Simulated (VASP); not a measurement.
# 1T-ZrS2 monolayer and its bilayer, part 4 of 6

What are the lattice, gap and band positions of 1T-ZrS2 monolayer, and what does a second sheet change?

VASP 6.6.1, plane waves and PAW; the level of theory is named at each step.

So far, gap on the k-mesh (eV): step 2 (relaxing the monolayer) 1.10; step 8 (a rigid stacking) 1.04.

## Step 10: A rigid stacking

Level of this step: PBE with D3(BJ); plane waves and PAW (Zr_sv, S) (VASP).

INCAR

```
SYSTEM = ZrS2
PREC = Normal
ENCUT = 350
EDIFF = 1E-05
NELM = 120
ISMEAR = 0
SIGMA = 0.03
LREAL = .FALSE.
ALGO = Fast
GGA = PE
IVDW = 12
NBANDS = 30
LASPH = .TRUE.
LORBIT = 11
LWAVE = .FALSE.
LCHARG = .FALSE.
KPAR = 4
IDIPOL = 3
LDIPOL = .TRUE.
DIPOL = 0.5 0.5 0.5
```

POSCAR

```
ZrS2
1.0
    3.6424902635      0.0000000000      0.0000000000
   -1.8212451317      3.1544891012      0.0000000000
    0.0000000000      0.0000000000     25.9492749216
Zr S
2 4
Direct
    0.0000000000      0.0000000000      0.3839151100
    0.6666666700      0.3333333300      0.6160848900
    0.3333333300      0.6666666700      0.3275621400
    0.6666666700      0.3333333300      0.4402680800
    1.0000000000      0.0000000000      0.5597319200
    0.3333333300      0.6666666700      0.6724378600
```

KPOINTS

```
Automatic mesh
0
Gamma
9 9 1
0 0 0
```

Potentials, in the order of the species: Zr_sv and S (PBE family, release 64).

The run is started by

```console
$ mpirun -np 4 vasp_std
```

Log:

```text
[... set-up lines as in an earlier step ...]
 entering main loop
       N       E                     dE             d eps       ncg     rms          rms(c)
DAV:   1     0.336216122926E+03    0.33622E+03   -0.18645E+04   880   0.985E+02
DAV:   2    -0.898908027052E+01   -0.34521E+03   -0.33704E+03   984   0.281E+02
DAV:   3    -0.445245566678E+02   -0.35535E+02   -0.35196E+02  1080   0.786E+01
DAV:   4    -0.469421976745E+02   -0.24176E+01   -0.24115E+01  1160   0.190E+01
[...]
RMM:  21    -0.428117865957E+02   -0.53086E-04   -0.64894E-05   884   0.279E-02    0.610E-02
RMM:  22    -0.428117945816E+02   -0.79859E-05   -0.26029E-04  1158   0.654E-02    0.340E-02
RMM:  23    -0.428117987514E+02   -0.41698E-05   -0.24898E-05   701   0.269E-02
   1 F= -.44562758E+02 E0= -.44562758E+02  d E =-.123812E-34
```

It took 22 s on 4 MPI ranks of AMD EPYC 7R43, shared host; peak memory 0.8 GiB.

From OUTCAR (step 10):

```text
 Edisp (eV)   -1.75096

  Total      -0.20471    -0.20471    -0.53614    -0.00000     0.00000    -0.00000
  in kB      -1.10000    -1.10000    -2.88096    -0.00000     0.00000    -0.00000
  external pressure =       -1.69 kB  Pullay stress =        0.00 kB

 POSITION                                       TOTAL-FORCE (eV/Angst)
 -----------------------------------------------------------------------------------
      0.00000      0.00000      9.96232        -0.000000     -0.000000      0.040550
      1.82125      1.05150     15.98696         0.000000     -0.000000     -0.040550
     -0.00000      2.10299      8.50000         0.000000      0.000000      0.005857
      1.82125      1.05150     11.42464        -0.000000     -0.000000      0.002155
      0.00000      0.00000     14.52464         0.000000      0.000000     -0.002155
     -0.00000      2.10299     17.44927        -0.000000     -0.000000     -0.005857
 -----------------------------------------------------------------------------------
    total drift:                               -0.000022      0.000013      0.000010

  FREE ENERGIE OF THE ION-ELECTRON SYSTEM (eV)
  ---------------------------------------------------
  free  energy   TOTEN  =       -44.5627580319 eV

  energy  without entropy=      -44.5627580319  energy(sigma->0) =      -44.56275803

[... 2 parts as in an earlier step ...]

[... 1 further part left out ...]
[key lines of the parts left out:]
E-fermi :  -1.1230
```

Energy at zero smearing: -44.56276 eV.

## Step 11: A rigid stacking

INCAR is that of step 10.

POSCAR

```
ZrS2
1.0
    3.6424902635      0.0000000000      0.0000000000
   -1.8212451317      3.1544891012      0.0000000000
    0.0000000000      0.0000000000     25.9492749216
Zr S
2 4
Direct
    0.0000000000      0.0000000000      0.3839151100
    0.0000000000      0.0000000000      0.6160848900
    0.3333333300      0.6666666700      0.3275621400
    0.6666666700      0.3333333300      0.4402680800
    0.6666666700      0.3333333300      0.5597319200
    0.3333333300      0.6666666700      0.6724378600
```

KPOINTS is that of step 10.

The run is started by

```console
$ mpirun -np 4 vasp_std
```

Log:

```text
[... set-up lines as in an earlier step ...]
 entering main loop
       N       E                     dE             d eps       ncg     rms          rms(c)
DAV:   1     0.343472201266E+03    0.34347E+03   -0.18537E+04   864   0.986E+02
DAV:   2    -0.698395180284E+01   -0.35046E+03   -0.34150E+03   946   0.282E+02
DAV:   3    -0.442668039038E+02   -0.37283E+02   -0.36752E+02  1088   0.799E+01
DAV:   4    -0.468240612976E+02   -0.25573E+01   -0.25500E+01  1152   0.196E+01
[...]
RMM:  25    -0.427481012225E+02   -0.13923E-04   -0.35403E-05   689   0.298E-02    0.263E-03
RMM:  26    -0.427481127523E+02   -0.11530E-04   -0.31532E-05   620   0.237E-02    0.165E-02
RMM:  27    -0.427481168950E+02   -0.41427E-05   -0.59564E-06   454   0.134E-02
   1 F= -.44494884E+02 E0= -.44494884E+02  d E =-.478946E-35
```

Wall time 26 s (4 MPI ranks); peak memory 0.75 GiB; 95 s of CPU time.

From OUTCAR (step 11):

```text
 Edisp (eV)   -1.74677

  Total      -0.32604    -0.32604     0.15364    -0.00000     0.00000     0.00000
  in kB      -1.75199    -1.75199     0.82557    -0.00000     0.00000     0.00000
  external pressure =       -0.89 kB  Pullay stress =        0.00 kB

 POSITION                                       TOTAL-FORCE (eV/Angst)
 -----------------------------------------------------------------------------------
      0.00000      0.00000      9.96232         0.000000     -0.000000      0.035811
      0.00000      0.00000     15.98696         0.000000     -0.000000     -0.035811
     -0.00000      2.10299      8.50000        -0.000000     -0.000000     -0.000992
      1.82125      1.05150     11.42464         0.000000      0.000000     -0.203399
      1.82125      1.05150     14.52464        -0.000000      0.000000      0.203399
     -0.00000      2.10299     17.44927        -0.000000      0.000000      0.000992
 -----------------------------------------------------------------------------------
    total drift:                               -0.000001      0.000000     -0.000000

  FREE ENERGIE OF THE ION-ELECTRON SYSTEM (eV)
  ---------------------------------------------------
  free  energy   TOTEN  =       -44.4948837868 eV

  energy  without entropy=      -44.4948837868  energy(sigma->0) =      -44.49488379

[... 2 parts as in an earlier step ...]

[... 1 further part left out ...]
[key lines of the parts left out:]
E-fermi :  -1.1078
```

Energy at zero smearing: -44.49488 eV.

## Step 12: A rigid stacking

INCAR is that of step 11.

POSCAR

```
ZrS2
1.0
    3.6424902635      0.0000000000      0.0000000000
   -1.8212451317      3.1544891012      0.0000000000
    0.0000000000      0.0000000000     25.9492749216
Zr S
2 4
Direct
    0.0000000000      0.0000000000      0.3839151100
    0.3333333300      0.6666666700      0.6160848900
    0.3333333300      0.6666666700      0.3275621400
    0.6666666700      0.3333333300      0.4402680800
    0.0000000000      1.0000000000      0.5597319200
    0.6666666700      0.3333333300      0.6724378600
```

KPOINTS is that of step 11.

The run is started by

```console
$ mpirun -np 4 vasp_std
```

Log:

```text
[... set-up lines as in an earlier step ...]
 entering main loop
       N       E                     dE             d eps       ncg     rms          rms(c)
DAV:   1     0.335837580968E+03    0.33584E+03   -0.18633E+04   864   0.985E+02
DAV:   2    -0.850676308184E+01   -0.34434E+03   -0.33545E+03   948   0.282E+02
DAV:   3    -0.443978033628E+02   -0.35891E+02   -0.35451E+02  1084   0.789E+01
DAV:   4    -0.469295709616E+02   -0.25318E+01   -0.25257E+01  1144   0.195E+01
[...]
RMM:  21    -0.428205736459E+02    0.12105E-04   -0.15897E-04  1051   0.563E-02    0.480E-02
RMM:  22    -0.428205993730E+02   -0.25727E-04   -0.14040E-04   959   0.409E-02    0.235E-02
RMM:  23    -0.428206035897E+02   -0.42167E-05   -0.32482E-05   707   0.292E-02
   1 F= -.44572015E+02 E0= -.44572015E+02  d E =-.687522E-34
```

The job ended after 22 s (4 MPI ranks; peak memory 0.75 GiB).

OUTCAR, selected parts (step 12):

```text
 Edisp (eV)   -1.75141

  Total      -0.23152    -0.23152    -0.63641    -0.00000     0.00000     0.00000
  in kB      -1.24410    -1.24410    -3.41973    -0.00000     0.00000     0.00000
  external pressure =       -1.97 kB  Pullay stress =        0.00 kB

 POSITION                                       TOTAL-FORCE (eV/Angst)
 -----------------------------------------------------------------------------------
      0.00000      0.00000      9.96232         0.000000     -0.000000      0.043401
     -0.00000      2.10299     15.98696        -0.000000      0.000000     -0.046084
     -0.00000      2.10299      8.50000         0.000000     -0.000000      0.006013
      1.82125      1.05150     11.42464         0.000000     -0.000000      0.024845
      0.00000      0.00000     14.52464        -0.000000     -0.000000     -0.025574
      1.82125      1.05150     17.44927        -0.000000     -0.000000     -0.002600
 -----------------------------------------------------------------------------------
    total drift:                                0.000022     -0.000012      0.000022

  FREE ENERGIE OF THE ION-ELECTRON SYSTEM (eV)
  ---------------------------------------------------
  free  energy   TOTEN  =       -44.5720153144 eV

  energy  without entropy=      -44.5720153144  energy(sigma->0) =      -44.57201531

[... 2 parts as in an earlier step ...]

[... 1 further part left out ...]
[key lines of the parts left out:]
E-fermi :  -1.1255
```

Energy at zero smearing: -44.57202 eV.

(Continued in part 5 of 6.)

[Lines on the potential files, build, host, timing and source positions are cut from VASP's logs without a mark.]

[Logs are printed without paths, hosts, clocks, repeated set-up lines and the standing remarks that a program may print on its own settings, such as how far it seeks lower states.]

[Hosts, paths, dates, database ids (printed as entryN), source tags and the programs' standing remarks are cut or masked in the printed files.]

[Runs that stopped without an error message from VASP are left out.]

[In band tables of VASP the shares of atoms and orbitals are scaled to a sum of 1 inside the atoms' spheres.]
